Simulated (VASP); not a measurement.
Computed with PBE GGA, VASP's PBE PAW potentials (set 64) (plane waves; VASP 6.6.1).

A VASP calculation is set up with these files.

**INCAR**
```
LASPH=.TRUE.   # aspherical one-centre terms
SIGMA=0.1
LCHARG=.FALSE.
LWAVE=.FALSE.
GGA=PE
ALGO=Normal   # blocked Davidson
PREC=Accurate
ENCUT=480   # plane-wave cut-off (eV)
ISMEAR=1
LREAL=.FALSE.   # projection in real space or not
SYSTEM=Bi
NELM=100
ISIF=2   # forces and stress, cell fixed
EDIFF=1E-7   # SCF stop (eV)
LMAXMIX=4   # l cut-off of mixed one-centre charges
```

KPOINTS:
```
Automatic mesh
0
gamma
 10 10 10
```

### POSCAR
```
Bi
1.0
  4.2319650921  -2.2817941126   0.0108126707
  4.2319650921   2.2817941126   0.0108126707
  2.9795898690   0.0000000000   3.7614071894
Bi
2
Cartesian
  2.6790011914  -0.0000000000   0.8856320966
  8.7645188618  -0.0000000000   2.8974004342
```

POTCAR, in this order: Bi_d (PBE.64 set). Program: vasp_std.

Output

OSZICAR:
```
       N       E                     dE             d eps       ncg     rms          rms(c)
DAV:   1     0.286437167849E+03    0.28644E+03   -0.16002E+04 10724   0.178E+03
DAV:   2     0.152473143353E+02   -0.27119E+03   -0.26702E+03 10785   0.440E+02
DAV:   3    -0.696832699166E+01   -0.22216E+02   -0.21873E+02 12376   0.151E+02
DAV:   4    -0.773654036515E+01   -0.76821E+00   -0.76642E+00 11795   0.310E+01
DAV:   5    -0.777624303536E+01   -0.39703E-01   -0.39701E-01 14358   0.630E+00    0.104E+00
DAV:   6    -0.777464328214E+01    0.15998E-02   -0.19493E-02 13234   0.154E+00    0.631E-01
DAV:   7    -0.777501496222E+01   -0.37168E-03   -0.13759E-02 11961   0.147E+00    0.110E-01
DAV:   8    -0.777520409489E+01   -0.18913E-03   -0.19055E-03 11585   0.551E-01    0.209E-02
DAV:   9    -0.777522069403E+01   -0.16599E-04   -0.79133E-05 14994   0.888E-02    0.120E-02
DAV:  10    -0.777521979534E+01    0.89868E-06   -0.95362E-06 12544   0.211E-02    0.199E-03
DAV:  11    -0.777522027443E+01   -0.47909E-06   -0.65293E-07  9886   0.837E-03    0.109E-03
DAV:  12    -0.777522026386E+01    0.10572E-07   -0.27003E-07  8706   0.366E-03
   1 F= -.77752203E+01 E0= -.77752430E+01  d E =0.681515E-04
```

OUTCAR:
```
------------------------ aborting loop because EDIFF is reached ----------------------------------------
  FORCE on cell =-STRESS in cart. coord.  units (eV):
  Direction    XX          YY          ZZ          XY          YZ          ZX
  --------------------------------------------------------------------------------------
  Total        0.1876848      0.3139975      0.2797299      0.0000000      0.0000000      0.0429634
  in kB        4.1478271      6.9393331      6.1820210      0.0000000      0.0000000      0.9494888
  external PRESSURE =       5.7563937 kB  Pullay stress =       0.0000000 kB
  volume of cell :       72.50
      direct lattice vectors                 reciprocal lattice vectors
     4.231965092 -2.281794113  0.010812671     0.118388033 -0.219125817 -0.093780802
     4.231965092  2.281794113  0.010812671     0.118388033  0.219125817 -0.093780802
     2.979589869  0.000000000  3.761407189    -0.000680645  0.000000000  0.266397120
 POSITION                                       TOTAL-FORCE (eV/Angst)
 -----------------------------------------------------------------------------------
      2.67900      0.00000      0.88563         0.029543      0.000000      0.029492
      8.76452      0.00000      2.89740        -0.029543      0.000000     -0.029492
 -----------------------------------------------------------------------------------
    total drift:                               -0.000000     -0.000000     -0.000000
  FREE ENERGIE OF THE ION-ELECTRON SYSTEM (eV)
  ---------------------------------------------------
  free  energy   TOTEN  =        -7.7752202639 eV

  energy  without entropy=       -7.7752884154  energy(sigma->0) =       -7.77524298
```
(Selected blocks of OUTCAR.)

OUTCAR:
```
 val. band max:        5.9655626171   @ k =  -0.4000   0.4000   0.5000

 cond. band min:       5.9732550660   @ k =  -0.4000   0.5000   0.4000


 Fermi energy:         5.9681767614

 k-point     1 :       0.0000    0.0000    0.0000
  band No.  band energies     occupation
      1     -16.8803      2.00000
      2     -16.8775      2.00000
      3     -16.7404      2.00000
      4     -16.7399      2.00000
      5     -16.7275      2.00000
      6     -16.5728      2.00000
      7     -16.5630      2.00000
      8     -16.5620      2.00000
      9     -16.4489      2.00000
     10     -16.4461      2.00000
     11      -6.9033      2.00000
     12      -1.5774      2.00000
     13       4.5050      2.00000
     14       4.8629      2.00000
     15       4.8916      2.00000
     16       8.4667      0.00000
     17       8.8799      0.00000
     18       8.9197      0.00000
     19      11.6097      0.00000

 k-point     2 :       0.1000    0.0000    0.0000
  band No.  band energies     occupation
      1     -16.8726      2.00000
      2     -16.8701      2.00000
      3     -16.7372      2.00000
      4     -16.7352      2.00000
      5     -16.7232      2.00000
      6     -16.5768      2.00000
      7     -16.5666      2.00000
      8     -16.5654      2.00000
      9     -16.4571      2.00000
     10     -16.4544      2.00000
     11      -6.8126      2.00000
     12      -1.7763      2.00000
     13       4.5547      2.00000
     14       4.8446      2.00000
     15       4.8776      2.00000
     16       8.2977      0.00000
     17       8.4910      0.00000
     18       8.6739      0.00000
     19      11.2551      0.00000

 k-point     3 :       0.2000    0.0000    0.0000
  band No.  band energies     occupation
      1     -16.8535      2.00000
      2     -16.8459      2.00000
      3     -16.7300      2.00000
      4     -16.7207      2.00000
      5     -16.7097      2.00000
      6     -16.5900      2.00000
      7     -16.5789      2.00000
...
```

Unless said otherwise, spin-orbit coupling is left out, though it shifts the bands of the heavy elements here.

The compound is Bi in the a7 structure. This cell was strained or had an atom moved on purpose.
